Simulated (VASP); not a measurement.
# NaScTe2 in VASP: notebook

Runs on NaScTe2. Level: PBE. Tasks: single point, molecular dynamics.

Program: VASP 6.6.1. These are calculated values, not measurements. Logs are shortened: lines on timing, memory, paths and dates and some standing lists are left out, and cuts for length are marked.

### 1 The slab as given

The cell holds a slab with vacuum, 4 atoms: a = 7.971 Å, b = 4.277 Å, c = 14.545 Å, α = 90.00°, β = 90.00°, γ = 89.89°.

The cell was built by a generator and needn't be a form met in nature.

### 2 Single point, PBE

File INCAR:

```
PREC = Accurate ; ENCUT = 520
EDIFF = 1E-7 ; ISMEAR = -1
SIGMA = 0.05 ; LREAL = False
LASPH = True ; NELM = 80
ALGO = Fast ; ISIF = 2
LWAVE = False ; LCHARG = True
GGA = PE ; LELF = True
LVHAR = True ; NBANDS = 23
```

File KPOINTS:

```
Automatic mesh
0
Gamma
  2 4 1
```

File POSCAR:

```
NaScTe2
1.0
   -7.9705280000      0.0000000000      0.0000000000
   -0.0082150000      4.2765410000      0.0000000000
    0.0000000000      0.0000000000    -14.5454200000
Na Sc Te
1 1 2
Direct
    0.9685434593      0.1145755413      0.9447901126
    0.4667751469      0.6402461709      0.9325549211
    0.1768155667      0.6535087586      0.8183408936
    0.6146020898      0.1576182714      0.8240153945
```

Potentials or basis: VASP PAW PBE potentials, release 64 (Na_pv, Sc_sv, Te).

Launch:

```console
$ cat potpaw_PBE.64/Na_pv/POTCAR potpaw_PBE.64/Sc_sv/POTCAR potpaw_PBE.64/Te/POTCAR > POTCAR
$ mpirun -np 1 vasp_std > vasp.out
```

OUTCAR:

```text
PREC = Accurate
   ENCUT = 520
   EDIFF = 1E-7
   ISMEAR = -1
   LREAL = False
   LASPH = True
   NELM = 80
   ISIF = 2
   GGA = PE

 ion  position               nearest neighbor table
   1  0.969  0.115  0.945-   3 3.16
   2  0.467  0.640  0.933-   3 2.85   4 2.85   4 2.96
   3  0.177  0.654  0.818-   2 2.85   1 3.16
   4  0.615  0.158  0.824-   2 2.85   2 2.96

  LATTYP: Found a simple monoclinic cell.
 ALAT       =     4.2765488903
 B/A-ratio  =     3.4012051243
 C/A-ratio  =     1.8637757230
 COS(beta)  =    -0.0019209414

  Lattice vectors:

 A1 = (  -0.0082150000,   4.2765410000,   0.0000000000)
 A2 = (   0.0000000000,   0.0000000000,  14.5454200000)
 A3 = (   7.9705280000,   0.0000000000,   0.0000000000)

Analysis of symmetry for initial positions (statically):
=====================================================================
 Subroutine PRICEL returns:
 Original cell was already a primitive cell.

 Routine SETGRP: Setting up the symmetry group for a
 simple monoclinic supercell.

 Subroutine GETGRP returns: Found  1 space group operations
 (whereof  1 operations were pure point group operations)
 out of a pool of  4 trial point group operations.

The static configuration has the point symmetry C_1 .

Analysis of symmetry for dynamics (positions and initial velocities):
=====================================================================
 Subroutine PRICEL returns:
 Original cell was already a primitive cell.

 Routine SETGRP: Setting up the symmetry group for a
 simple monoclinic supercell.

 Subroutine GETGRP returns: Found  1 space group operations
 (whereof  1 operations were pure point group operations)
 out of a pool of  4 trial point group operations.

The dynamic configuration has the point symmetry C_1 .

 Subroutine INISYM returns: Found  1 space group operations
 (whereof  1 operations are pure point group operations),
 and found     1 'primitive' translations

----------------------------------------------------------------------------------------

                                     Primitive cell

  volume of cell :     495.7994

  direct lattice vectors                    reciprocal lattice vectors
    -7.970528000  0.000000000  0.000000000    -0.125462203 -0.000241006  0.000000000
    -0.008215000  4.276541000  0.000000000     0.000000000  0.233833839  0.000000000
     0.000000000  0.000000000-14.545420000     0.000000000  0.000000000 -0.068750163

  length of vectors
     7.970528000  4.276548890 14.545420000     0.125462434  0.233833839  0.068750163

  position of ions in fractional coordinates (direct lattice)
     0.968543459  0.114575541  0.944790113
     0.466775147  0.640246171  0.932554921
     0.176815567  0.653508759  0.818340894
     0.614602090  0.157618271  0.824015395

  ion indices of the primitive-cell ions
   primitive index   ion index
                 1           1
                 2           2
                 3           3
                 4           4

----------------------------------------------------------------------------------------

 KPOINTS: Automatic mesh

Automatic generation of k-mesh.
 Grid dimensions read from file:
 generate k-points for:    2    4    1

 Generating k-lattice:

  Cartesian coordinates                     Fractional coordinates (reciprocal lattice)
    -0.062731101 -0.000120503  0.000000000     0.500000000  0.000000000  0.000000000
     0.000000000  0.058458460  0.000000000     0.000000000  0.250000000  0.000000000
     0.000000000  0.000000000 -0.068750163     0.000000000  0.000000000  1.000000000

  Length of vectors
     0.062731217  0.058458460  0.068750163

  Shift w.r.t. Gamma in fractional coordinates (k-lattice)
     0.000000000  0.000000000  0.000000000

 Subroutine IBZKPT returns following result:
 ===========================================

 Found      6 irreducible k-points:

 Following reciprocal coordinates:
            Coordinates               Weight
  0.000000  0.000000  0.000000      1.000000
  0.500000  0.000000  0.000000      1.000000
  0.000000  0.250000  0.000000      2.000000
  0.500000  0.250000  0.000000      2.000000
  0.000000  0.500000  0.000000      1.000000
  0.500000  0.500000  0.000000      1.000000
   k-points           NKPTS =      6   k-points in BZ     NKDIM =      6   number of bands    NBANDS=     23
   number of dos      NEDOS =    301   number of ions     NIONS =      4
   total plane-waves  NPLWV = 207360
   dimension x,y,z NGX =    60 NGY =   32 NGZ =  108
   dimension x,y,z NGXF=   120 NGYF=   64 NGZF=  216
   ions per type =               1   1   2
   NGX,Y,Z   is equivalent  to a cutoff of  12.51, 12.44, 12.34 a.u.
   NGXF,Y,Z  is equivalent  to a cutoff of  25.03, 24.88, 24.69 a.u.
 SYSTEM =  unknown system
   PREC   = accura    normal or accurate (medium, high low for compatibility)
   ISTART =      0    job   : 0-new  1-cont  2-samecut
   ICHARG =      2    charge: 1-file 2-atom 10-const
   ISPIN  =      1    spin polarized calculation?
   LNONCOLLINEAR =      F non collinear calculations
   LSORBIT =      F    spin-orbit coupling
   LASPH  =      T    aspherical Exc in radial PAW
   ENCUT  =  520.0 eV  38.22 Ry    6.18 a.u.  14.82  7.95 27.04*2*pi/ulx,y,z
   NELM   =     80;   NELMIN=  2; NELMDL= -5     # of ELM steps
   EDIFF  = 0.1E-06   stopping-criterion for ELM
   LREAL  =      F    real-space projection
   EDIFFG = 0.1E-05   stopping-criterion for IOM
   NSW    =      0    number of steps for IOM
   IBRION =     -1    ionic relax: 0-MD 1-quasi-New 2-CG
   NFREE  =      0    steps in history (QN), initial steepest desc. (CG)
   ISIF   =      2    stress and relaxation
   ISYM   =      2    0-nonsym 1-usesym 2-fastsym
   POTIM  = 0.5000    time-step for ionic-motion
   TEBEG  =    0.0;   TEEND  =   0.0 temperature during run
   PSTRESS=    0.0 pullay stress
   NELECT =      30.0000    total number of electrons
   NUPDOWN=      -1.0000    fix difference up-down
   EMIN   =  10.00;   EMAX   =-10.00  energy-range for DOS
   EFERMI =   0.00;   METHOD = LEGACY
   ISMEAR =    -1;   SIGMA  =   0.05  broadening in eV -4-tet -1-fermi 0-gaus
   EFERMI_NEDOS =   21; number of points for ismear=-14 and -15
   IALGO  =     68    algorithm
   IMIX   =      4    mixing-type and parameters
     AMIX     =   0.40;   BMIX     =  1.00
     AMIX_MAG =   1.60;   BMIX_MAG =  1.00
  volume/ion in A,a.u.               =     123.95       836.45
  Fermi-wavevector in a.u.,A,eV,Ry     =   0.642707  1.214541  5.620195  0.413073
  Thomas-Fermi vector in A             =   1.709466
   LORBIT       =      0    0 simple, 1 ext, 2 COOP (PROOUT), +10 PAW based schemes
   GGA     = PE    functional components
   LHFCALC =     F    Hartree Fock is set to
   AEXX    =    0.0000 exact exchange contribution
   IVDW    =     0    specifies the selected vdW correction
   LEPSILON=     F    determine dielectric tensor
   LRPA    =     F    only Hartree local field effects (RPA)
 non-spin polarized calculation
 RMM-DIIS sequential band-by-band and
  energy-cutoff  :      520.00
  volume of cell :      495.80
 maximum number of plane-waves:     13392
 NGX is ok and might be reduce to    60
   NGX = 29   NGY = 15   NGZ = 55

 number of electron      30.0000001 magnetization

 Free energy of the ion-electron system (eV)
  ---------------------------------------------------
  ext. energy  EPLUGINS =         0.00000000
  ---------------------------------------------------
  free energy    TOTEN  =       -14.84594000 eV

  energy without entropy =      -14.81820946  energy(sigma->0) =      -14.83207473

 E-fermi :  -1.6813     XC(G=0):  -3.2599

 val. band max:       -1.6852659927   @ k =   0.0000   0.0000   0.0000
 cond. band min:      -1.5562631748   @ k =   0.5000   0.0000   0.0000
 fundamental gap:      0.1290028179
 Fermi energy:        -1.6812636197

 k-point     1 :       0.0000    0.0000    0.0000
  band No.  band energies     occupation
      1     -52.2914      2.00000
      2     -31.0348      2.00000
      3     -30.8826      2.00000
      4     -30.8090      2.00000
      5     -26.4662      2.00000
      6     -26.4384      2.00000
      7     -26.4180      2.00000
      8     -12.1008      2.00000
      9     -11.4650      2.00000
     10      -4.4561      2.00000
     11      -4.1776      2.00000
     12      -3.2461      2.00000
     13      -2.9972      2.00000
     14      -2.3592      2.00000
     15      -1.7369      1.50548
     16      -1.6853      1.04000
     17      -0.9085      0.00000
     18      -0.4366      0.00000
     19      -0.2492      0.00000
     20      -0.2030      0.00000
     21       0.3803      0.00000
     22       0.5446      0.00000
     23       1.2233      0.00000

 k-point     2 :       0.5000    0.0000    0.0000
  band No.  band energies     occupation
      1     -52.2914      2.00000
      2     -31.0348      2.00000
      3     -30.8826      2.00000
      4     -30.8090      2.00000
      5     -26.4662      2.00000
      6     -26.4384      2.00000
      7     -26.4180      2.00000
      8     -12.0647      2.00000
      9     -11.5155      2.00000
     10      -4.2957      2.00000
     11      -3.6633      2.00000
     12      -3.3645      2.00000
     13      -3.2616      2.00000
     14      -2.9841      2.00000
     15      -1.7111      1.29005
     16      -1.5563      0.15172
     17      -1.0181      0.00000
     18      -0.6076      0.00000
     19      -0.2076      0.00000
     20      -0.1662      0.00000
     21       0.2570      0.00000
     22       0.5077      0.00000
     23       2.6147      0.00000

 k-point     3 :       0.0000    0.2500    0.0000
  band No.  band energies     occupation
      1     -52.2911      2.00000
      2     -31.0338      2.00000
      3     -30.8890      2.00000
      4     -30.8087      2.00000
      5     -26.4660      2.00000
      6     -26.4404      2.00000
      7     -26.4178      2.00000
      8     -11.9383      2.00000
      9     -11.3802      2.00000
     10      -4.1343      2.00000
     11      -3.8752      2.00000
     12      -3.8271      2.00000
     13      -3.1209      2.00000
     14      -2.9368      2.00000
     15      -2.2169      1.99996
     16      -1.3808      0.00490
     17      -0.9729      0.00000
     18      -0.5705      0.00000
     19      -0.3792      0.00000
     20      -0.1679      0.00000
     21       0.4315      0.00000
     22       0.7114      0.00000
     23       1.8437      0.00000

 k-point     4 :       0.5000    0.2500    0.0000
  band No.  band energies     occupation
      1     -52.2911      2.00000
      2     -31.0338      2.00000
      3     -30.8890      2.00000
      4     -30.8087      2.00000
      5     -26.4660      2.00000
      6     -26.4404      2.00000
      7     -26.4178      2.00000
      8     -11.9151      2.00000
      9     -11.4104      2.00000
     10      -4.1146      2.00000
     11      -3.9027      2.00000
     12      -3.6423      2.00000
     13      -3.1745      2.00000
     14      -2.9912      2.00000
     15      -2.3094      1.99999
     16      -1.3200      0.00145
     17      -0.9406      0.00000
     18      -0.6720      0.00000
     19      -0.4307      0.00000
     20      -0.2158      0.00000
     21       0.4861      0.00000
     22       0.5143      0.00000
     23       2.6203      0.00000

 k-point     5 :       0.0000    0.5000    0.0000
  band No.  band energies     occupation
      1     -52.2909      2.00000
      2     -31.0328      2.00000
      3     -30.8953      2.00000
      4     -30.8083      2.00000
      5     -26.4658      2.00000
      6     -26.4424      2.00000
      7     -26.4177      2.00000
      8     -11.7480      2.00000
      9     -11.3042      2.00000
     10      -4.5735      2.00000
     11      -3.8853      2.00000
     12      -3.4356      2.00000
     13      -3.1438      2.00000
     14      -2.9528      2.00000
     15      -2.8714      2.00000
     16      -1.1907      0.00011
     17      -0.7667      0.00000
     18      -0.4632      0.00000
     19      -0.3461      0.00000
     20      -0.2861      0.00000
     21       0.1362      0.00000
     22       1.0584      0.00000
     23       1.9890      0.00000

 k-point     6 :       0.5000    0.5000    0.0000
  band No.  band energies     occupation
      1     -52.2909      2.00000
      2     -31.0328      2.00000
      3     -30.8953      2.00000
      4     -30.8083      2.00000
      5     -26.4658      2.00000
      6     -26.4424      2.00000
      7     -26.4177      2.00000
      8     -11.7471      2.00000
      9     -11.3025      2.00000
     10      -4.6965      2.00000
     11      -4.1477      2.00000
     12      -3.4291      2.00000
     13      -3.0561      2.00000
     14      -2.7011      2.00000
     15      -2.4602      2.00000
     16      -1.1285      0.00003
     17      -0.8417      0.00000
     18      -0.4753      0.00000
     19      -0.3963      0.00000
     20      -0.3284      0.00000
     21       0.2070      0.00000
     22       0.8414      0.00000
     23       1.5637      0.00000

------------------------ aborting loop because EDIFF is reached ----------------------------------------

  FORCE on cell =-STRESS in cart. coord.  units (eV):
  Direction    XX          YY          ZZ          XY          YZ          ZX
  --------------------------------------------------------------------------------------
  -------------------------------------------------------------------------------------
  Total       -2.3033624     -2.2995216     -5.1091492      0.2313488     -0.4487302     -0.5827044
  in kB       -7.4433230     -7.4309112    -16.5102317      0.7476043     -1.4500730     -1.8830112
  external PRESSURE =     -10.4614886 kB  Pullay stress =       0.0000000 kB

 VOLUME and BASIS-vectors are now :
 -----------------------------------------------------------------------------
  energy-cutoff  :      520.00
  volume of cell :      495.80
      direct lattice vectors                 reciprocal lattice vectors
    -7.970528000  0.000000000  0.000000000    -0.125462203 -0.000241006  0.000000000
    -0.008215000  4.276541000  0.000000000     0.000000000  0.233833839  0.000000000
     0.000000000  0.000000000-14.545420000     0.000000000  0.000000000 -0.068750163

 POSITION                                       TOTAL-FORCE (eV/Angst)
 -----------------------------------------------------------------------------------
     -7.72074      0.48999    -13.74237        -0.063212      0.095908      0.663024
     -3.72570      2.73804    -13.56440         0.414285      0.172828      2.336391
     -1.41468      2.79476    -11.90311        -0.477615     -0.100208     -1.395911
     -4.90000      0.67406    -11.98565         0.126543     -0.168529     -1.603504
 -----------------------------------------------------------------------------------
    total drift:                               -0.000149      0.000805     -0.000810

  FREE ENERGIE OF THE ION-ELECTRON SYSTEM (eV)
  ---------------------------------------------------
  free  energy   TOTEN  =       -14.8459400012 eV

  energy  without entropy=      -14.8182094615  energy(sigma->0) =      -14.83207473
```

Wall time 2.1 min (1 thread of Intel Xeon 6975P-C (Granite Rapids), shared host); peak memory 0.5 GiB.

Results:

| Quantity | Value |
| --- | --- |
| Free energy | -14.8459 eV |
| Largest force | 2.379 eV/Å |
| Band gap on the k mesh | none (metal or under the smearing width) |

Forces in eV/Å, atoms in the order of the input:
```
Na  -0.063  0.096  0.663
Sc   0.414  0.173  2.336
Te  -0.478 -0.100 -1.396
Te   0.127 -0.169 -1.604
```

Caveat: the k mesh is coarse (spacing up to 0.39 Å⁻¹), so the values aren't converged. Spin-orbit coupling is left out, which matters for the levels of Te.

(Continued in part 2 of 2.)
